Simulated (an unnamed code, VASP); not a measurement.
# Cross-check of GeMo (wurtzite type (invented)) between VASP and the unnamed code

Aim: how closely do two programs agree when they are given the same cell, functional and k mesh? The cell is generated by rule, not measured, and may not be a known phase. The two relaxations start from unlike cells of this crystal (the structure described is the unnamed code's start), so only their ends are compared.

Program: the unnamed code. Level of theory: plane waves, with VASP 6.6.1 beside it; PBEsol. Results are calculated unless marked as measured.

## 1. The structure

It takes space group P6_3mc (No. 186, hexagonal). Conventional cell: a = 4.523 Å, b = 4.523 Å, c = 7.387 Å, α = 90.00°, β = 90.00°, γ = 120.00°. Nearest to Mo lie 4 Ge at 2.77 Å. Nearest to Ge lie 4 Mo at 2.77 Å. Farther neighbours are not listed.

As a file:

```cif
data_structure
_symmetry_space_group_name_H-M 'P 1'
_symmetry_Int_Tables_number 1
_cell_length_a 4.5234
_cell_length_b 4.5234
_cell_length_c 7.3867
_cell_angle_alpha 90.000
_cell_angle_beta 90.000
_cell_angle_gamma 120.000
_cell_volume 130.89
loop_
_atom_site_label
_atom_site_type_symbol
_atom_site_fract_x
_atom_site_fract_y
_atom_site_fract_z
_atom_site_occupancy
Mo1 Mo 0.33333 0.66667 0.00000 1
Mo2 Mo 0.66667 0.33333 0.50000 1
Ge3 Ge 0.33333 0.66667 0.37500 1
Ge4 Ge 0.66667 0.33333 0.87500 1
```

## 2. The unnamed code: relaxation of cell and atoms, PBEsol

The unnamed code runs on its default PAW (the set named soft_2) files.

The relaxed volume is the usual yardstick between codes: in a stiff, nearly cubic crystal its relative difference is about their pressure difference at one cell divided by the bulk modulus.

Contents of input.yaml:

```yaml
crystal:
  lattice:
    - [4.523391, 0.0, 0.0]
    - [-2.261695, 3.917371, 0.0]
    - [0.0, 0.0, 7.3867]
  atoms:
    - { symbol: Mo, position: [0.333333, 0.666667, 0.0] }
    - { symbol: Mo, position: [0.666667, 0.333333, 0.5] }
    - { symbol: Ge, position: [0.333333, 0.666667, 0.375] }
    - { symbol: Ge, position: [0.666667, 0.333333, 0.875] }
kpoints:
  mp_grid: { grid: [6, 6, 4] }
hamiltonian:
  xc: pbesol
scf:
  occupations: { method: gaussian, width: 0.1 }
output:
  forces: true
  stress: true
  eigenvalues: true
relax:
  adjacent_minimum: "off"
  f_tol: 0.05
  max_steps: 80
  cell: { stress_tol: 0.5 }
```

Run with:

```sh
> dft run input.yaml --threads 2 --pin off --max-ram 5120MiB --backend cpu --events-out ev --progress --plain --runs-dir out
```

Numbers of over 12 decimals in the logs are rounded to 6 here.

Output:

```text
Warning: the atoms were moved onto the symmetric positions of the space group found under crystal.symmetry.tolerance 1.0e-5 (fractional; no operation is sought that the atoms, as they stand in a round, miss by more than twice it, and no atom is moved by as much as it), and the run uses the moved positions. Before a round's move an operation carried an atom to 4.52e-6 Å from where it should land, the largest such dist [...]
The last accepted step is kept in <dir> (removed where the run ends without a failure and the disk answers)
Engine: dft, aarch64-unknown-linux-gnu
Pseudopotentials: kind: paw
Pseudopotential: Mo, paw, valence charge 14, recommended cutoff 420 eV (normal), Mo.paw
Pseudopotential: Ge, paw, valence charge 14, recommended cutoff 420 eV (normal), Ge.paw
Functional definition: PBEsol
  exchange = pbesol_x
  correlation = pbesol_c
Crystal: 4 atoms, lattice volume = 130.891 Å³
Basis set: ecut = 420 eV, 2539 PW (Γ), exchange–correlation on 64×64×100 points (8 copies of the dense FFT grid, shifted against one another)
Bands: 34, of which v1, the nominal top of the filled ones, is band 28 counted from 1 (27 counted from 0)
Symmetry: 12 space group operations
Space group: P63mc (ITA 186), of the structure as read, at distance tolerance 5.1e-5 Å
k-points: 21 of 144 (time reversal used)
Non-local potential: Mo, projectors of the file, l = 0: 3, l = 1: 2, l = 2: 2, l = 3: 1
Non-local potential: Ge, projectors of the file, l = 0: 2, l = 1: 2, l = 2: 3, l = 3: 1
PAW form: soft (Blöchl's): semilocal exchange-correlation on the pseudo side does not see the compensation charge
PAW frozen core: Mo, regenerated for the run's functional, and the local potential with it (the file was generated under x = pbe(κ = 0.804, μ = 0.219515), c = pbe(β = 0.066725))
PAW frozen core: Ge, regenerated for the run's functional, and the local potential with it (the file was generated under x = pbe(κ = 0.804, μ = 0.219515), c = pbe(β = 0.066725))
PAW one-centre angular grid: Mo, 590 points (default); XC on 64 Gauss nodes
PAW one-centre angular grid: Ge, 590 points (default); XC on 64 Gauss nodes
[...]
SCF iter   2: F=—  HF=-18299.263580 eV  |F-HF|=—  |Δ(HF+E_count)|=   2.91e-2  Δρ=6.62e-3  dr2=4.04e-2  ethr=2.41e-4  ⟨swp⟩=3.1  Hψ=1474  notcnv=0
SCF iter   3: F=—  HF=-18299.247014 eV  |F-HF|=—  |Δ(HF+E_count)|=   1.66e-2  Δρ=1.24e-3  dr2=1.36e-3  ethr=7.21e-5  ⟨swp⟩=2.3  Hψ=1342  notcnv=0  defer=1
SCF iter   4: F=—  HF=-18299.246534 eV  |F-HF|=—  |Δ(HF+E_count)|=   4.80e-4  Δρ=2.70e-4  dr2=4.03e-5  ethr=2.43e-6  ⟨swp⟩=2.0  Hψ=1281  notcnv=0  defer=1
SCF iter   5: F=—  HF=-18299.246532 eV  |F-HF|=—  |Δ(HF+E_count)|=   2.63e-6  Δρ=5.15e-5  dr2=1.20e-6  ethr=7.20e-8  ⟨swp⟩=2.0  Hψ=1281  notcnv=0  defer=1
SCF iter   6: F=-18299.246532 eV  HF=-18299.246532 eV  |F-HF|=7.20e-8  |Δ(HF+E_count)|=   6.54e-7  Δρ=1.43e-5  dr2=1.13e-7  ethr=7.14e-10  ⟨swp⟩=7.6  Hψ=3668  notcnv=0
SCF 9 converged in 6 iterations: F = -18299.246532 eV  dr2 = 1.13e-7
relax step   9: F+E_penalty+E_count = -18299.24653208 eV  Δ(F+E_penalty+E_count) = +2.603e-1 eV  max|allowed force component| = 1.986e0 eV/Å  Δτ_max = 0.1163 Å  P = +9.016 GPa  Ω = 76.009 Å³  energy of the carried Pulay correction = +5.215e-3 eV  (6 SCF iters, dr2 threshold 4.00e-7 eV, rejected (line search))
[...]
relax step  10: F+E_penalty+E_count = -18299.65457006 eV  Δ(F+E_penalty+E_count) = -1.477e-1 eV  max|allowed force component| = 1.104e-2 eV/Å  Δτ_max = 0.0561 Å  P = +0.026 GPa  Ω = 79.075 Å³  energy of the carried Pulay correction = +4.852e-3 eV  (8 SCF iters, accepted)
[...]
relax step  11: F+E_penalty+E_count = -18299.65125556 eV  Δ(F+E_penalty+E_count) = +3.314e-3 eV  max|allowed force component| = 1.104e-2 eV/Å  Δτ_max = 0.0000 Å  P = +0.022 GPa  Ω = 79.075 Å³  stress off target by 3.21e-1 GPa  SCF on the basis re-selected at this cell (its energy is not comparable with the rows above)  (5 SCF iters)
basis re-selected at this cell: Δ(F+E_penalty+E_count) = +3.314e-3 eV, ΔP = -0.004 GPa vs the last step (what re-selecting the basis moved, of the pressure what is left beyond the Pulay correction that the steps carried, after the strain that the cell walked since its last selection, with what the two solves' SCF thresholds leave and, on support functions, any second-order correction that the steps lacked; it is no measure of the basis error at this ecutwfc). The dense FFT grid was sized anew with the basis: this SCF ran on 30×30×36 points, the steps before it on 32×32×50, so part of this shift can come from that change (see relax.cell in the input reference). [rest of the remark cut]
SCF converged after 5 iterations
Free energy (F): -18299.651256 eV
Harris-Foulkes:  -18299.651256 eV  (|F-HF|=7.13e-10)
Internal energy: -18299.634258 eV  (E = F + TS)
E sigma→0 (E₀):  -18299.642757 eV
Entropy (-TS):   -0.016997 eV (-4.249 meV/atom)
Fermi energy:    12.714147 eV
--- Per-component energies (eV) ---
  E_band       = -511.707169
  E_kinetic    = 1108.989627
  E_local      = -7130.826902  (includes V_loc(G=0)·N_el)
  E_nonlocal   = 1135.579923
  E_hartree    = 2939.373897
  E_xc         = -514.236350
  E_vxc        = -585.686153  (∫ρ·V_xc dr)
  E_paw        = -10247.338474  (= ΣΔE_a)
  E_vpaw       = -918.510351  (= ΣTr[D̂ρ^β])
  E_aug_tail   = 0.000677  (compensation charges beyond the density's cutoff)
  E_ewald      = -5593.431126
  E_core_change = 2.254471  (= ΣΔE_core)
  E_smearing   = -0.016997  (= −TS)
  E_closure    = 0.000000  (closes the sum)
  Σ components = -18299.651256   (vs F -18299.651256, Δ=0.00e0)
--- Forces (eV/Å), atoms counted from 1 ---
  atom   1  Mo    -0.00000000     0.00000000    -0.01103577
  atom   2  Mo     0.00000000    -0.00000000    -0.01103577
  atom   3  Ge    -0.00000000     0.00000000     0.01103506
  atom   4  Ge     0.00000000    -0.00000000     0.01103506
  max |Σ_I F_I| component: 1.42e-6 eV/Å
--- Stress (GPa, compression-positive) ---
       -0.126895      -0.000000      -0.000000
       -0.000000      -0.126895       0.000000
       -0.000000       0.000000       0.321003
  P = ⅓ Tr σ = 0.0224 GPa (0.224 kbar)
--- Band table (eV; the first three rows and the last of 21) ---
  k-point 0: bands = [... 24 lower, 9.9498, 11.0741, 11.0741, 12.0359, 13.0815, 13.0815, 15.7698, 16.0902, ... 2 higher]
  k-point 1: bands = [... 24 lower, 9.3534, 10.7674, 11.8333, 11.8333, 13.2617, 13.2617, 15.4338, 17.0503, ... 2 higher]
  k-point 2: bands = [... 24 lower, 9.1258, 9.1258, 12.9040, 12.9040, 12.9040, 12.9040, 16.1070, 16.1070, ... 2 higher]
  k-point 20: bands = [... 24 lower, 10.1397, 10.1397, 11.6841, 11.6841, 13.4532, 13.4532, 14.2661, 14.2661, ... 2 higher]
--- Relaxed structure (10 steps of the walk, 9 accepted, 1 SCFs on fresh bases) ---
  F+E_penalty+E_count = -18299.65125556 eV   max|allowed force component| = 1.104e-2 eV/Å   (the final SCF, on the basis selected at the relaxed cell)
  cell:  # Å, volume = 79.0754 Å³
    - [4.301161, -2.74492840056555e-7, 3.561154561264165e-18]
    - [-2.150580, 3.724915, -2.6069452851755164e-18]
    - [5.815367648858706e-18, -1.5582219784666327e-18, 4.935590]
  atoms:
    - { symbol: Mo, position: [0.333333, 0.666667, -0.062431] }
    - { symbol: Mo, position: [0.666667, 0.333333, 0.437569] }
    - { symbol: Ge, position: [0.333333, 0.666667, 0.437431] }
    - { symbol: Ge, position: [0.666667, 0.333333, 0.937431] }
```

Elapsed: 91 s, on 2 threads of Arm Neoverse N1, shared host.

## 3. VASP: relaxation of cell and atoms, PBEsol

Its own start cell and the same functional, mesh and smearing now go to VASP, with its own data sets.

Lines of VASP's logs that name or quote its potential files are left out.

Contents of INCAR:

```
SYSTEM = GeMo
PREC = Accurate
ENCUT = 500
EDIFF = 1E-07
NELM = 120
ISMEAR = 0
SIGMA = 0.1
LREAL = .FALSE.
ALGO = Normal
GGA = PS
NBANDS = 34
LASPH = .TRUE.
LORBIT = 11
LWAVE = .FALSE.
LCHARG = .FALSE.
ISIF = 3
IBRION = 2
NSW = 80
EDIFFG = -0.005
GGA_COMPAT = .FALSE.
NELMIN = 4
KPAR = 2
```

Contents of POSCAR:

```
GeMo
1.0
    4.3010149751     -0.0000000604      0.0000000000
   -2.1505070645      3.7247878772      0.0000000000
    0.0000000000      0.0000000000      4.9429629003
Mo Ge
2 2
Direct
    0.3333333022      0.6666667518      0.9375124987
    0.6666664767      0.3333332482      0.4375124987
    0.3333333022      0.6666667518      0.4374874336
    0.6666664767      0.3333332482      0.9374875690
```

Contents of KPOINTS:

```
Automatic mesh
0
Gamma
6 6 4
0 0 0
```

Potentials, in the order of the species: Mo_sv and Ge_d (PBE family, release 64).

Run with:

```sh
> mpirun -np 2 vasp_std
```

Output:

```text
[banner, memory and clock lines left out]
running    2 mpi-ranks, on    1 nodes
 distrk:  each k-point on    1 cores,    2 groups
 distr:  one band on    1 cores,    1 groups

 POSCAR found type information on POSCAR MoGe
 POSCAR found :  2 types and       4 ions
|                                                                             |
|               ----> ADVICE to this user running VASP <----                  |
|                                                                             |
|     You enforced a specific xc type in the INCAR file but a different       |
|     [... a line on the potential file left out ...]
|     I HOPE YOU KNOW WHAT YOU ARE DOING!                                     |
|                                                                             |

 LDA part: xc-table for (Slater+PW92), standard interpolation
 POSCAR, INCAR and KPOINTS ok, starting setup
 FFT: planning ... GRIDC
 FFT: planning ... GRID_SOFT
 FFT: planning ... GRID
 WAVECAR not read
 entering main loop
       N       E                     dE             d eps       ncg     rms          rms(c)
DAV:   1     0.670317198977E+03    0.67032E+03   -0.30319E+04  1884   0.389E+03
DAV:   2     0.609229315120E+02   -0.60939E+03   -0.59676E+03  1444   0.849E+02
DAV:   3    -0.279091960365E+02   -0.88832E+02   -0.86827E+02  1632   0.218E+02
DAV:   4    -0.329076553876E+02   -0.49985E+01   -0.48819E+01  1724   0.521E+01
DAV:   5    -0.330270082686E+02   -0.11935E+00   -0.11895E+00  1808   0.900E+00    0.206E+01
DAV:   6    -0.313024683102E+02    0.17245E+01   -0.10915E+01  1760   0.175E+01    0.373E+00
DAV:   7    -0.311809388654E+02    0.12153E+00   -0.65120E-01  1808   0.717E+00    0.322E+00
DAV:   8    -0.311410555376E+02    0.39883E-01   -0.91505E-02  1738   0.260E+00    0.246E-01
DAV:   9    -0.311405044422E+02    0.55110E-03   -0.75446E-03  1946   0.104E+00    0.121E-01
DAV:  10    -0.311404857910E+02    0.18651E-04   -0.68835E-04  1796   0.267E-01    0.375E-02
DAV:  11    -0.311404906005E+02   -0.48095E-05   -0.59420E-05  1654   0.567E-02    0.934E-03
DAV:  12    -0.311404918981E+02   -0.12975E-05   -0.70122E-06  1932   0.342E-02    0.513E-03
DAV:  13    -0.311404921402E+02   -0.24210E-06   -0.71343E-07  1516   0.672E-03    0.234E-03
DAV:  14    -0.311404921049E+02    0.35267E-07   -0.10569E-07   886   0.204E-03
   1 F= -.31140492E+02 E0= -.31131969E+02  d E =-.311405E+02
 curvature:   0.00 expect dE= 0.000E+00 dE for cont linesearch  0.000E+00
 trial: gam= 0.00000 g(F)=  0.752E-06 g(S)=  0.502E-05 ort = 0.000E+00 (trialstep = 0.100E+01)
 search vector abs. value=  0.578E-05
 bond charge predicted
       N       E                     dE             d eps       ncg     rms          rms(c)
DAV:   1    -0.311405533488E+02   -0.61209E-04   -0.17744E-03  1622   0.368E-01    0.547E-02
DAV:   2    -0.311405032925E+02    0.50056E-04   -0.12233E-04  1586   0.103E-01    0.211E-02
DAV:   3    -0.311404911961E+02    0.12096E-04   -0.22686E-05  1754   0.423E-02    0.840E-03
DAV:   4    -0.311404901480E+02    0.10481E-05   -0.49004E-06  1858   0.140E-02    0.300E-03
DAV:   5    -0.311404903681E+02   -0.22010E-06   -0.48618E-07  1192   0.662E-03    0.104E-03
DAV:   6    -0.311404904476E+02   -0.79552E-07   -0.37861E-08   742   0.211E-03
   2 F= -.31140490E+02 E0= -.31131970E+02  d E =0.165727E-05
 trial-energy change:    0.000002  1 .order    0.000001   -0.000006    0.000008
 step:   0.4069(harm=  0.4069)  dis= 0.00004  next Energy=   -31.140493 (dE=-0.118E-05)
 bond charge predicted
       N       E                     dE             d eps       ncg     rms          rms(c)
DAV:   1    -0.311405155026E+02   -0.25135E-04   -0.62468E-04  1614   0.219E-01    0.325E-02
DAV:   2    -0.311404985718E+02    0.16931E-04   -0.43180E-05  1586   0.610E-02    0.125E-02
DAV:   3    -0.311404940070E+02    0.45648E-05   -0.79556E-06  1768   0.252E-02    0.500E-03
DAV:   4    -0.311404932526E+02    0.75439E-06   -0.17158E-06  1824   0.832E-03    0.178E-03
DAV:   5    -0.311404930791E+02    0.17346E-06   -0.16763E-07   958   0.396E-03    0.597E-04
DAV:   6    -0.311404930305E+02    0.48662E-07   -0.16439E-08   740   0.145E-03
   3 F= -.31140493E+02 E0= -.31131971E+02  d E =-.925560E-06
 curvature:  -0.20 expect dE=-0.244E-06 dE for cont linesearch -0.272E-08
 trial: gam= 0.25537 g(F)=  0.104E-06 g(S)=  0.109E-05 ort =-0.278E-06 (trialstep = 0.881E+00)
 search vector abs. value=  0.143E-05
 reached required accuracy - stopping structural energy minimisation
```

Hardware: 2 MPI ranks of Intel Xeon 6975P-C (Granite Rapids), shared host.

From OUTCAR (step 3):

```text
ion  position               nearest neighbor table
   1  0.333  0.667  0.938-   3 2.47   3 2.47   4 2.48   4 2.48   4 2.48
   2  0.667  0.333  0.438-   4 2.47   4 2.47   3 2.48   3 2.48   3 2.48
   3  0.333  0.667  0.437-   1 2.47   1 2.47   2 2.48   2 2.48   2 2.48
   4  0.667  0.333  0.937-   2 2.47   2 2.47   1 2.48   1 2.48   1 2.48

  LATTYP: Found a hexagonal cell.
 ALAT       =     4.3010149751
 C/A-ratio  =     1.1492549849

 Subroutine GETGRP returns: Found 12 space group operations
 (whereof  6 operations were pure point group operations)

The static configuration has the point symmetry C_3v.
 The point group associated with its full space group is C_6v.

 Found     21 irreducible k-points:

   k-points           NKPTS =     21   k-points in BZ     NKDIM =     21   number of bands    NBANDS=     34

   dimension x,y,z NGX =    32 NGY =   32 NGZ =   36
   dimension x,y,z NGXF=    64 NGYF=   64 NGZF=   72

   ENCUT  =  500.0 eV  36.75 Ry    6.06 a.u.   7.84  7.84  9.01*2*pi/ulx,y,z

   NELECT =      56.0000    total number of electrons

 k-points in reciprocal lattice and weights: Automatic mesh
   0.00000000  0.00000000  0.00000000       0.007
   0.16666667  0.00000000  0.00000000       0.042
   0.33333333  0.00000000  0.00000000       0.042
   0.50000000  0.00000000  0.00000000       0.021
   0.16666667  0.16666667  0.00000000       0.042
   0.33333333  0.16666667  0.00000000       0.083
   0.33333333  0.33333333  0.00000000       0.014
   0.00000000  0.00000000  0.25000000       0.014
   0.16666667  0.00000000  0.25000000       0.083
[...]
0.33333333  0.16666667  0.50000000       0.083
   0.33333333  0.33333333  0.50000000       0.014

 average (electrostatic) potential at core
       1 -74.1573       2 -74.1573       3 -71.1845       4 -71.1845

 E-fermi :   7.2810

 k-point     1 :       0.0000    0.0000    0.0000
  band No.  band energies     occupation
    ...
     24       4.3117      2.00000
     25       4.5125      2.00000
     26       5.6474      2.00000
     27       5.6474      2.00000
     28       6.6050      2.00000
     29       7.6505      0.00000
     30       7.6505      0.00000
     31      10.3239      0.00000
     32      10.6425      0.00000
     33      11.3778      0.00000
    ...

 k-point     2 :       0.1667    0.0000    0.0000
  band No.  band energies     occupation
    ...
     24       4.4484      2.00000
     25       4.6619      2.00000
     26       5.4109      2.00000
     27       5.5025      2.00000
     28       6.8387      2.00000
     29       7.8139      0.00000
     30       8.0546      0.00000
     31       9.7977      0.00000
     32      10.3778      0.00000
     33      10.4127      0.00000
    ...

 k-point     3 :       0.3333    0.0000    0.0000
  band No.  band energies     occupation
    ...
     24       4.6895      2.00000
     25       4.9985      2.00000
     26       5.2642      2.00000
     27       5.5182      2.00000
     28       6.8768      2.00000
     29       8.0860      0.00000
     30       8.1642      0.00000
     31       8.7129      0.00000
     32       8.9099      0.00000
     33       9.9627      0.00000
    ...

  Total        0.0062391      0.0062391      0.0035801      0.0000000      0.0000000      0.0000000
  in kB        0.1262426      0.1262426      0.0724412      0.0000000      0.0000000      0.0000000
  external PRESSURE =       0.1083088 kB  Pullay stress =       0.0000000 kB

  energy-cutoff  :      500.00
  volume of cell :       79.18
      direct lattice vectors                 reciprocal lattice vectors
     4.301059095 -0.000000060  0.000000000     0.232500876  0.134234430 -0.000000000
    -2.150529124  3.724826086  0.000000000     0.000000004  0.268468912 -0.000000000
     0.000000000  0.000000000  4.942473039     0.000000000  0.000000000  0.202327861

 POSITION                                       TOTAL-FORCE (eV/Angst)
 -----------------------------------------------------------------------------------
     -0.00000      2.48322      4.63359         0.000000      0.000000     -0.000733
      2.15053      1.24161      2.16235        -0.000000     -0.000000     -0.000733
     -0.00000      2.48322      2.16231         0.000000     -0.000000      0.000733
      2.15053      1.24161      4.63355        -0.000000      0.000000      0.000733
 -----------------------------------------------------------------------------------
    total drift:                                0.002358      0.000000     -0.000030

  FREE ENERGIE OF THE ION-ELECTRON SYSTEM (eV)
  ---------------------------------------------------
  free  energy   TOTEN  =       -31.1404930305 eV

  energy  without entropy=      -31.1234487128  energy(sigma->0) =      -31.13197087

 reached required accuracy - stopping structural energy minimisation

 total charge
# of ion       s       p       d       tot
------------------------------------------
    1        2.266   6.117   4.112  12.495
    2        2.266   6.117   4.112  12.495
    3        1.154   1.387  10.097  12.639
    4        1.154   1.387  10.097  12.639
--------------------------------------------------
tot          6.839  15.009  28.420  50.268

[... 3 further parts left out ...]
```

## 4. Comparison

Known differences besides the potentials themselves: the cutoff is 420 eV in the unnamed code and 500 eV in VASP; the unnamed code makes its cores anew for this functional, VASP keeps those of its PBE data sets; the unnamed code adds a Pulay correction to the stress that steers its cell, VASP none. Total energies have different zeros and are not compared.

The two programs side by side:

```tsv
quantity	unnamed code	VASP	difference
volume (Å³)	79.08	79.18	-0.13 %
edge a after relaxation, in the typed setting (Å)	4.301	4.301	+0.00 %
edge c after relaxation, in the typed setting (Å)	4.936	4.942	-0.14 %
```

## 5. Summary of results

| Quantity | Value |
| --- | --- |
| difference in edge c after relaxation, in the typed setting (relaxation of cell and atoms, PBEsol) | -0.14 % |

In words: The difference in edge c after relaxation, in the typed setting is -0.14 % (relaxation of cell and atoms, PBEsol), within the 1.2 % picked in this series as the mark of a large difference, as far as the stopping tolerances let one tell. How closely two codes agree says nothing of how well the functional describes the real material.

[Lines on the potential files, build, host, timing and source positions are cut from VASP's logs without a mark.]

[Logs are printed without paths, hosts, clocks, repeated set-up lines and the standing remarks that a program may print on its own settings, such as how far it seeks lower states.]

[Hosts, paths, dates, database ids (printed as entryN), source tags and the programs' standing remarks are cut or masked in the printed files.]

[VASP runs that did not converge can be left out without a line of their own.]
